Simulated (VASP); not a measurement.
Level of theory: PBE GGA, VASP's PBE PAW potentials (set 64) (plane waves; VASP).

VASP input:

KPOINTS:
```
Automatic mesh
0
Gamma
8 8 8
0 0 0
```

POSCAR:
```
NaCl
1
    0.0000000000     2.8394556795     2.8394556795
    2.8962447931     0.0000000000     2.8394556795
    2.8962447931     2.8394556795     0.0000000000
Na Cl
1 1
Direct
  0.0000000000   0.0000000000   0.0000000000
  0.5000000000   0.5000000000   0.5000000000
```

INCAR:
```
ENCUT  =  480   ! plane-wave cut-off (eV)
EDIFF  =  1E-7   ! SCF stop (eV)
ALGO  =  Normal   ! blocked Davidson
LASPH  =  .TRUE.
SIGMA  =  0.05
PREC  =  Accurate
LWAVE  =  .FALSE.
ISMEAR  =  0
SYSTEM  =  NaCl
GGA  =  PE
LCHARG  =  .FALSE.
LREAL  =  .FALSE.   ! projection in real space or not
NELM  =  100   ! most electronic steps
ISIF  =  2
```

POTCAR, in this order: Na_pv Cl (PBE.64 set). Program: vasp_std.

Task: Estimate the energy per atom (σ→0), band gap (on the k-mesh).

Result: 
```
Quantity                           Value
------------------------  --------------
energy per atom (σ→0)     -3.388 eV/atom
band gap (on the k-mesh)         4.95 eV
```

File OSZICAR:
```
...
DAV:   9    -0.677577432057E+01    0.52828E-04   -0.20030E-04  1610   0.136E-01    0.141E-01
DAV:  10    -0.677594148711E+01   -0.16717E-03   -0.36778E-04  1364   0.163E-01    0.552E-02
DAV:  11    -0.677593257369E+01    0.89134E-05   -0.20310E-05  1538   0.426E-02    0.119E-02
DAV:  12    -0.677593291226E+01   -0.33857E-06   -0.19134E-06  1397   0.139E-02    0.134E-03
DAV:  13    -0.677593333138E+01   -0.41912E-06   -0.25437E-07  1403   0.387E-03    0.163E-03
DAV:  14    -0.677593320356E+01    0.12782E-06   -0.20662E-08   916   0.951E-04    0.519E-04
DAV:  15    -0.677593320718E+01   -0.36164E-08   -0.10308E-09   757   0.392E-04
   1 F= -.67759332E+01 E0= -.67759332E+01  d E =-.164413E-19
```

The compound is NaCl in the rock salt structure. This cell was strained or had an atom moved on purpose.
